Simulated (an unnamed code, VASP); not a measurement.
**Cross-check of HfO2 (random alloy of the tetragonal HfO2 with Si on Hf sites line, x = 0) between VASP and the unnamed code**

One calculation is typed for both programs; each brings its own data sets. How far apart do they land? Of the first pair: The structure shown is the start of the unnamed-code relaxation below; VASP solves that cell, so the two are compared at the walk's first step.

Calculated with the unnamed code; plane waves, with VASP 6.6.1 beside it; PBE.

### Step 1. Set-up

The cell holds 96 atoms: 32 Hf and 64 O. Cell: a = 10.154 Å, b = 10.154 Å, c = 10.460 Å, α = 90.0°, β = 90.0°, γ = 90.0°. It derives from HfO2 (tetragonal HfO2 with Si on Hf sites), repeated 2×2×2. Tetragonal HfO2 with Si on Hf sites: 96 atoms, 0 of 32 Hf sites given to Si at random, cell and internal coordinates interpolated linearly between the end members (Vegard's rule); (so at first; earlier steps may have moved the atoms), displaced by a Gaussian of 0.02 A. Lattice constants are starting values near those of PBE.

### Step 2. The unnamed code: relaxation, PBE

The unnamed code runs on its default PAW (the set named soft_2) files.

The two programs are compared at the cell with which this relaxation starts, whose forces are those of its first step.

The input, input.yaml:

```yaml
crystal:
  lattice:
    - [10.15405, 0.0, 0.0]
    - [0.0, 10.15405, 0.0]
    - [0.0, 0.0, 10.46]
  atoms:
    - { symbol: Hf, position: [0.2532, 0.3738, 0.12399] }
    - { symbol: Hf, position: [0.24789, 0.1267, 0.3706] }
    - { symbol: O, position: [0.12844, 0.9985, 0.02561] }
    - { symbol: O, position: [0.12451, 0.00288, 0.27106] }
    - { symbol: O, position: [0.37436, 0.99924, 0.47717] }
    - { symbol: O, position: [0.37283, 0.99966, 0.22332] }
    - { symbol: Hf, position: [8.0e-05, 0.12615, 0.1229] }
    - { symbol: Hf, position: [0.00225, 0.37678, 0.37596] }
    - { symbol: O, position: [0.37677, 0.24865, 0.02477] }
    - { symbol: O, position: [0.37316, 0.24947, 0.27601] }
    - { symbol: O, position: [0.12364, 0.24922, 0.47369] }
    - { symbol: O, position: [0.12334, 0.24868, 0.22498] }
    - { symbol: Hf, position: [0.2478, 0.37546, 0.62817] }
    - { symbol: Hf, position: [0.25146, 0.12462, 0.8733] }
    - { symbol: O, position: [0.12353, 0.00333, 0.5251] }
    - { symbol: O, position: [0.12375, 0.00038, 0.77902] }
    - { symbol: O, position: [0.37524, 0.00122, 0.97557] }
    - { symbol: O, position: [0.37431, 0.99775, 0.72433] }
    - { symbol: Hf, position: [0.99959, 0.12616, 0.6266] }
    - { symbol: Hf, position: [0.00183, 0.37556, 0.87669] }
    - { symbol: O, position: [0.37351, 0.25247, 0.52598] }
    - { symbol: O, position: [0.37441, 0.25096, 0.77486] }
    - { symbol: O, position: [0.12723, 0.25299, 0.97918] }
    - { symbol: O, position: [0.12225, 0.24716, 0.72404] }
    - { symbol: Hf, position: [0.25032, 0.87673, 0.1256] }
    - { symbol: Hf, position: [0.24602, 0.6244, 0.37658] }
    - { symbol: O, position: [0.12545, 0.5015, 0.02457] }
    - { symbol: O, position: [0.1246, 0.50037, 0.27578] }
    - { symbol: O, position: [0.37539, 0.50023, 0.47372] }
    - { symbol: O, position: [0.37574, 0.50024, 0.22716] }
[... 60 atom lines left out ...]
    - { symbol: Hf, position: [0.50165, 0.62804, 0.62645] }
    - { symbol: Hf, position: [0.50174, 0.87327, 0.87334] }
    - { symbol: O, position: [0.87216, 0.75243, 0.52451] }
    - { symbol: O, position: [0.87776, 0.74846, 0.77416] }
    - { symbol: O, position: [0.62519, 0.75181, 0.97512] }
    - { symbol: O, position: [0.62542, 0.75003, 0.72534] }
kpoints:
  mp_grid: { grid: [2, 2, 2] }
hamiltonian:
  xc: pbe
scf:
  occupations: { method: fermi_dirac, width: 0.025 }
output:
  forces: true
relax:
  f_tol: 0.04
  max_steps: 150
  cell: {}
```

Started as:

```console
> dft run input.yaml --threads 5 --pin off --max-ram 76800MiB --backend cuda --events-out ev --progress --plain --runs-dir out
```

Numbers of over 12 decimals in the logs are rounded to 6 here.

What it wrote:

```text
Engine: dft, x86_64-unknown-linux-gnu
Pseudopotentials: kind: paw
Pseudopotential: Hf, paw, valence charge 26, recommended cutoff 420 eV (normal), Hf.paw
Pseudopotential: O, paw, valence charge 6, recommended cutoff 420 eV (normal), O.paw
Functional definition: PBE
  parameter kappa = 0.804
  parameter beta = 0.066725
  exchange = pbe_x(kappa = kappa, mu = beta*pi^2/3)
  correlation = pbe_c(beta = beta)
concurrent solve slots: 4 of 5 are kept, ahead of what memory takes: no pass of the eigensolver takes more rounds on 4
device memory: the entry about to start is reckoned to put 18.8 GiB on a device that reports 78.0 GiB free
GPU FFT provider: cuFFT
GPU libraries: cuBLAS 13.8.2, cuFFT 12.4.0, cuSOLVER 12.3.4
Crystal: 96 atoms, lattice volume = 1078.475 Å³
Basis set: ecut = 420 eV, 21015 PW (Γ), exchange–correlation on 144×144×144 points (8 copies of the dense FFT grid, shifted against one another)
Bands: 730, of which v1, the nominal top of the filled ones, is band 608 counted from 1 (607 counted from 0)
Symmetry: 1 space group operations
Space group: P1 (ITA 1), of the structure as read, at distance tolerance 1.0e-4 Å
k-points: 8
Non-local potential: Hf, projectors of the file, l = 0: 3, l = 1: 2, l = 2: 2, l = 3: 3
Non-local potential: O, projectors of the file, l = 0: 2, l = 1: 2, l = 2: 1
PAW form: soft (Blöchl's): semilocal exchange-correlation on the pseudo side does not see the compensation charge
PAW one-centre angular grid: Hf, 590 points (default); XC on 64 Gauss nodes
PAW one-centre angular grid: O, 110 points (default); XC on 64 Gauss nodes
Initial density: superposition of atomic densities (neutral atoms: chi_scale 0, normalization atom), corrected by the library's trained network
Initial wavefunctions: pseudopotential atomic-orbital guess
GPU buffer pool allocated for 373248 grid points (all kernels)
GPU transforms: local potential and band sums: pruned to the plane-wave sphere, on 72×72×72
Functional: x = pbe(κ = 0.804, μ = 0.219515), c = pbe(β = 0.066725)
SCF iter   1: F=—  HF=-539567.628816 eV  |F-HF|=—  |Δ(HF+E_count)|=         —  Δρ=3.22e-3  dr2=3.30e-2  ethr=1.77e-3  ⟨swp⟩=5.2  Hψ=17709  notcnv=0  defer=376
preconditioner: auto → Resta (q_TF=auto, 2.783 Å⁻¹)  ε∞=5.5  [insulator: Δε(μ)=4.494 eV  Ē_g=18.074 eV  σ=0.025 eV  W_gap=1.00  n_scr=404 (ndim 8)  ℏωp=38.4 eV  f_vac=0.061  D(μ)=0.00/eV (n_scr^D=0)  ε∞_Penn≈5.5]
SCF iter   2: F=—  HF=-539567.642690 eV  |F-HF|=—  |Δ(HF+E_count)|=   1.39e-2  Δρ=1.70e-3  dr2=1.05e-2  ethr=2.72e-6  ⟨swp⟩=2.0  Hψ=11232  notcnv=0  defer=606
SCF iter   3: F=—  HF=-539567.656348 eV  |F-HF|=—  |Δ(HF+E_count)|=   1.37e-2  Δρ=4.80e-4  dr2=2.13e-3  ethr=8.67e-7  ⟨swp⟩=2.0  Hψ=8798  notcnv=0  defer=606
SCF iter   4: F=—  HF=-539567.649256 eV  |F-HF|=—  |Δ(HF+E_count)|=   7.09e-3  Δρ=1.52e-4  dr2=2.49e-4  ethr=1.75e-7  ⟨swp⟩=2.0  Hψ=9743  notcnv=0  defer=606
SCF iter   5: F=—  HF=-539567.649454 eV  |F-HF|=—  |Δ(HF+E_count)|=   1.97e-4  Δρ=7.62e-5  dr2=6.48e-5  ethr=2.05e-8  ⟨swp⟩=2.0  Hψ=9803  notcnv=0  defer=606
SCF iter   6: F=—  HF=-539567.657047 eV  |F-HF|=—  |Δ(HF+E_count)|=   7.59e-3  Δρ=3.07e-5  dr2=1.09e-5  ethr=5.33e-9  ⟨swp⟩=2.0  Hψ=9802  notcnv=0  defer=606
SCF iter   7: F=—  HF=-539567.657055 eV  |F-HF|=—  |Δ(HF+E_count)|=   7.99e-6  Δρ=1.43e-5  dr2=1.65e-6  ethr=8.97e-10  ⟨swp⟩=2.0  Hψ=8798  notcnv=0  defer=606
SCF iter   8: F=—  HF=-539567.657058 eV  |F-HF|=—  |Δ(HF+E_count)|=   2.47e-6  Δρ=7.61e-6  dr2=4.18e-7  ethr=1.36e-10  ⟨swp⟩=2.0  Hψ=9766  notcnv=0  defer=606
SCF iter   9: F=-539567.657058 eV  HF=-539567.657058 eV  |F-HF|=1.06e-8  |Δ(HF+E_count)|=   1.25e-8  Δρ=1.31e-6  dr2=1.32e-8  ethr=8.22e-12  ⟨swp⟩=3.5  Hψ=21960  notcnv=0
SCF 1 converged in 9 iterations: F = -539567.657058 eV  dr2 = 1.32e-8
  greatest PAW one-centre occupation: 0.999 electrons in one spin orbital (limit 2), on the Hf atom at site 73 (counted from 0), in its partial waves of l = 0
relax step   1: F+E_penalty+E_count = -539567.65705780 eV  Δ(F+E_penalty+E_count) = +0.000e0 eV  max|allowed force component| = 1.278e0 eV/Å  Δτ_max = 0.0000 Å  P = +1.866 GPa  Ω = 1078.475 Å³  (9 SCF iters, dr2 threshold 1.00e-7 eV, accepted)
concurrent solve slots: 4 of 5 are kept, ahead of what memory takes: no pass of the eigensolver takes more rounds on 4
device memory: the entry about to start is reckoned to put 16.9 GiB (of the 18.8 GiB reckoned in all, the device holds 1.8 GiB already) on a device that reports 60.5 GiB free
GPU FFT provider: cuFFT
GPU libraries: cuBLAS 13.8.2, cuFFT 12.4.0, cuSOLVER 12.3.4
Crystal: 96 atoms, lattice volume = 1090.026 Å³
Basis set: ecut = 420 eV, 21313 PW (Γ), exchange–correlation on 144×144×144 points (8 copies of the dense FFT grid, shifted against one another)
Initial density: handed on by an earlier stage of this run
Initial wavefunctions: those handed on with the density
[...]
--- Relaxed structure (5 steps of the walk, 5 accepted, 2 SCFs on fresh bases) ---
  F+E_penalty+E_count = -539568.63585817 eV   max|allowed force component| = 1.411e-3 eV/Å   (the final SCF, on the basis selected at the relaxed cell)
  cell:  # Å, volume = 1094.3249 Å³
    - [10.194865, 5.7138915854528535e-5, 0.00452124]
    - [5.7138915854528535e-5, 10.194875, 0.00129868]
    - [0.00465747, 0.00133781, 10.528900]
  atoms:
    - { symbol: Hf, position: [0.250333, 0.374658, 0.125200] }
    - { symbol: Hf, position: [0.249334, 0.125347, 0.375239] }
    - { symbol: O, position: [0.125303, 0.999613, 0.028615] }
    - { symbol: O, position: [0.124958, -0.000145586, 0.278627] }
    - { symbol: O, position: [0.374177, 1.000099, 0.471830] }
    - { symbol: O, position: [0.375164, 0.999772, 0.221845] }
    - { symbol: Hf, position: [0.000339365, 0.124693, 0.125150] }
    - { symbol: Hf, position: [-0.000609546, 0.375337, 0.375210] }
    - { symbol: O, position: [0.375335, 0.249619, 0.028633] }
    - { symbol: O, position: [0.374861, 0.249945, 0.278625] }
    - { symbol: O, position: [0.124045, 0.250012, 0.471840] }
    - { symbol: O, position: [0.125123, 0.249729, 0.221838] }
    - { symbol: Hf, position: [0.250125, 0.376309, 0.625291] }
    - { symbol: Hf, position: [0.250990, 0.125062, 0.875222] }
    - { symbol: O, position: [0.124330, 0.000288281, 0.528641] }
    - { symbol: O, position: [0.125440, 0.000621144, 0.778624] }
    - { symbol: O, position: [0.375407, -0.000263054, 0.971861] }
    - { symbol: O, position: [0.375194, 1.000886, 0.721845] }
    - { symbol: Hf, position: [1.000116, 0.126268, 0.625270] }
    - { symbol: Hf, position: [0.000921967, 0.375083, 0.875264] }
    - { symbol: O, position: [0.374242, 0.250309, 0.528620] }
    - { symbol: O, position: [0.375442, 0.250641, 0.778629] }
    - { symbol: O, position: [0.125455, 0.249755, 0.971821] }
    - { symbol: O, position: [0.125194, 0.250864, 0.721831] }
    - { symbol: Hf, position: [0.250285, 0.874706, 0.125354] }
    - { symbol: Hf, position: [0.249351, 0.625253, 0.375189] }
    - { symbol: O, position: [0.125202, 0.499568, 0.028628] }
    - { symbol: O, position: [0.124924, 0.499879, 0.278588] }
    - { symbol: O, position: [0.374200, 0.500109, 0.471837] }
    - { symbol: O, position: [0.375140, 0.499770, 0.221810] }
    - { symbol: Hf, position: [0.000284751, 0.624747, 0.125054] }
    - { symbol: Hf, position: [0.999421, 0.875272, 0.375291] }
    - { symbol: O, position: [0.374971, 0.749520, 0.028622] }
    - { symbol: O, position: [0.374791, 0.749970, 0.278620] }
    - { symbol: O, position: [0.124374, 0.750118, 0.471848] }
    - { symbol: O, position: [0.124993, 0.749763, 0.221842] }
    - { symbol: Hf, position: [0.250190, 0.876277, 0.625166] }
    - { symbol: Hf, position: [0.250937, 0.625173, 0.875246] }
[...]
- { symbol: Hf, position: [0.000195369, 0.626217, 0.625357] }
    - { symbol: Hf, position: [0.000892331, 0.875149, 0.875186] }
[...]
- { symbol: Hf, position: [0.750367, 0.374714, 0.125302] }
    - { symbol: Hf, position: [0.749385, 0.125369, 0.375310] }
[...]
- { symbol: Hf, position: [0.500391, 0.124657, 0.125236] }
    - { symbol: Hf, position: [0.499326, 0.375370, 0.375161] }
[...]
- { symbol: Hf, position: [0.750096, 0.376274, 0.625214] }
    - { symbol: Hf, position: [0.750932, 0.125037, 0.875184] }
[...]
- { symbol: Hf, position: [0.500082, 0.126320, 0.625192] }
    - { symbol: Hf, position: [0.500978, 0.375056, 0.875302] }
[...]
- { symbol: Hf, position: [0.750330, 0.874737, 0.125437] }
    - { symbol: Hf, position: [0.749417, 0.625286, 0.375237] }
[...]
- { symbol: Hf, position: [0.500293, 0.624716, 0.125134] }
    - { symbol: Hf, position: [0.499359, 0.875286, 0.375224] }
[...]
- { symbol: Hf, position: [0.750147, 0.876219, 0.625112] }
    - { symbol: Hf, position: [0.750879, 0.625137, 0.875234] }
    - { symbol: O, position: [0.624392, 0.500400, 0.528618] }
    - { symbol: O, position: [0.625462, 0.500534, 0.778632] }
    - { symbol: O, position: [0.875376, 0.499860, 0.971818] }
    - { symbol: O, position: [0.875251, 0.500720, 0.721835] }
    - { symbol: Hf, position: [0.500153, 0.626273, 0.625287] }
    - { symbol: Hf, position: [0.500948, 0.875121, 0.875237] }
    - { symbol: O, position: [0.874545, 0.750248, 0.528640] }
    - { symbol: O, position: [0.875543, 0.750484, 0.778629] }
    - { symbol: O, position: [0.625078, 0.749557, 0.971862] }
    - { symbol: O, position: [0.625341, 0.750754, 0.721845] }
```

The job ended after 30 s (1 × NVIDIA H100 80GB HBM3 with 5 threads of AMD EPYC 7R13 (Zen 3), shared host; peak memory 1.5 GiB).

Reading the cycles: dr2 is the Hartree energy of the density residual (eV), the measure of convergence; HF is the Harris–Foulkes estimate of the energy, which meets the free energy F at convergence.

### Step 3. VASP: single point, PBE, start cell, pair 1

The same cell, functional, mesh and smearing now go to VASP, with its own data sets.

Lines of VASP's logs that name or quote its potential files are left out.

The input, INCAR:

```
SYSTEM = HfO2
PREC = Accurate
ENCUT = 520
EDIFF = 1E-06
NELM = 120
ISMEAR = -1
SIGMA = 0.025
LREAL = Auto
ALGO = Normal
GGA = PE
NBANDS = 419
LASPH = .TRUE.
LORBIT = 11
LWAVE = .FALSE.
LCHARG = .FALSE.
ISIF = 2
GGA_COMPAT = .FALSE.
EFERMI = MIDGAP
```

The input, POSCAR:

```
HfO2
1.0
   10.1540500000      0.0000000000      0.0000000000
    0.0000000000     10.1540500000      0.0000000000
    0.0000000000      0.0000000000     10.4600000000
Hf O
32 64
Direct
    0.2531994623      0.3738015866      0.1239866157
    0.2478912355      0.1266982140      0.3706022945
    0.0000787863      0.1261467099      0.1228967495
    0.0022454095      0.3767757693      0.3759560229
    0.2478026009      0.3754560988      0.6281739962
    0.2514563155      0.1246202254      0.8732982792
    0.9995912961      0.1261565582      0.6265965583
    0.0018317814      0.3755644300      0.8766921606
    0.2503237624      0.8767339141      0.1256022945
    0.2460200610      0.6244011010      0.3765774379
    0.0023635889      0.6253563849      0.1242829828
    0.9987443434      0.8758278716      0.3751529637
    0.2494768097      0.8750597052      0.6223709369
    0.2506192111      0.6266662071      0.8733556405
    0.0032105416      0.6256715301      0.6227055449
    0.0017037537      0.8746362289      0.8738527725
    0.7510402253      0.3752689813      0.1251529637
    0.7512174945      0.1254573298      0.3763097514
    0.5004899523      0.1244232597      0.1259464627
    0.4996626962      0.3769431902      0.3754110899
    0.7474948420      0.3756235197      0.6259560229
    0.7525470133      0.1247777980      0.8738240918
    0.5016028087      0.1270626006      0.6242256214
    0.5016225053      0.3738902211      0.8787380497
    0.7512273428      0.8741438145      0.1276864245
    0.7502523624      0.6281828433      0.3759560229
    0.4997611790      0.6225693196      0.1227437859
    0.4986877157      0.8717014393      0.3765774379
    0.7445009627      0.8788217509      0.6256978967
    0.7479380149      0.6290396443      0.8761185468
[... 60 atom lines left out ...]
    0.8752566710      0.5023709751      0.9755353728
    0.8755225747      0.5005391937      0.7236042065
    0.8721643088      0.7524288338      0.5245124283
    0.8777581359      0.7484599741      0.7741586998
    0.6251889640      0.7518083917      0.9751242830
    0.6254154746      0.7500258518      0.7253441683
```

The input, KPOINTS:

```
Automatic mesh
0
Gamma
2 2 2
0 0 0
```

Potentials, in the order of the species: Hf_pv and O (PBE family, release 64).

Started as:

```console
> export OMP_NUM_THREADS=3
> mpirun -np 1 vasp_std
```

What it wrote:

```text
[banner, memory and clock lines left out]
running    1 mpi-ranks, on    1 nodes
[...]
Offloading initialized ...    1 GPUs detected
[...]
LDA part: xc-table for (Slater+PW92), standard interpolation
 POSCAR, INCAR and KPOINTS ok, starting setup
[...]
entering main loop
       N       E                     dE             d eps       ncg     rms          rms(c)
DAV:   1     0.503467004395E+04    0.50347E+04   -0.40052E+05  6704   0.169E+03
DAV:   2    -0.736157115172E+03   -0.57708E+04   -0.55577E+04  8016   0.450E+02
DAV:   3    -0.114142009678E+04   -0.40526E+03   -0.40269E+03  7720   0.105E+02
DAV:   4    -0.114992742304E+04   -0.85073E+01   -0.84722E+01  7704   0.161E+01
[...]
DAV:  16    -0.970361706519E+03    0.17663E-05   -0.73154E-06  6824   0.581E-03    0.151E-02
DAV:  17    -0.970361708573E+03   -0.20547E-05   -0.12606E-06  3752   0.209E-03    0.837E-03
DAV:  18    -0.970361708858E+03   -0.28452E-06   -0.57424E-07  3584   0.128E-03
   1 F= -.97036171E+03 E0= -.97036171E+03  d E =0.000000E+00
```

Parts of OUTCAR (step 3):

```text
  FREE ENERGIE OF THE ION-ELECTRON SYSTEM (eV)
  ---------------------------------------------------
  free  energy   TOTEN  =      -970.3617088578 eV

  energy  without entropy=     -970.3617088578  energy(sigma->0) =     -970.36170886
```

The run ends at a pressure of -1.44 GPa, with forces up to 1.4 eV/Å.

### Step 4. Side by side

Known differences besides the potentials themselves: the data sets hold 1216 valence electrons in the unnamed code (on its default PAW (the set named soft_2) files) and 704 in VASP; the cutoff is 420 eV in the unnamed code and 520 eV in VASP (PREC = Accurate, projectors in real space). Total energies have different zeros and are not compared.

Forces on 10 of the 96 atoms, those with the largest forces and the largest differences (eV/Å; atoms numbered as in POSCAR):

| atom | unnamed code x, y, z | VASP x, y, z |
| --- | --- | --- |
| Hf10 | 0.973, -0.117, -0.502 | 0.969, -0.119, -0.498 |
| Hf15 | -1.278, 0.112, 0.492 | -1.275, 0.103, 0.504 |
| Hf29 | 1.155, -0.334, -0.043 | 1.143, -0.331, -0.050 |
| Hf31 | -0.321, -0.970, -0.206 | -0.307, -0.961, -0.197 |
| Hf32 | -0.512, 0.786, 0.548 | -0.504, 0.781, 0.547 |
| O50 | 0.200, 0.158, -0.102 | 0.197, 0.161, -0.046 |
| O66 | -0.854, -0.448, 0.488 | -0.839, -0.440, 0.523 |
| O69 | -0.836, 1.023, 0.079 | -0.825, 1.016, 0.124 |
| O73 | -0.341, 0.193, -0.098 | -0.339, 0.188, -0.043 |
| O95 | -0.113, -0.362, -0.150 | -0.113, -0.369, -0.208 |

The forces differ by 21 meV/Å r.m.s., which is 5.8 % of the r.m.s. force of 0.371 eV/Å (both taken over all components).

[end of part 1 of 2]

[Lines on the potential files, build, host, timing and source positions are cut from VASP's logs without a mark.]

[Logs are printed without paths, hosts, clocks, repeated set-up lines and the standing remarks that a program may print on its own settings, such as how far it seeks lower states.]

[Hosts, paths, dates, database ids (printed as entryN), source tags and the programs' standing remarks are cut or masked in the printed files.]

[VASP runs that did not converge can be left out without a line of their own.]
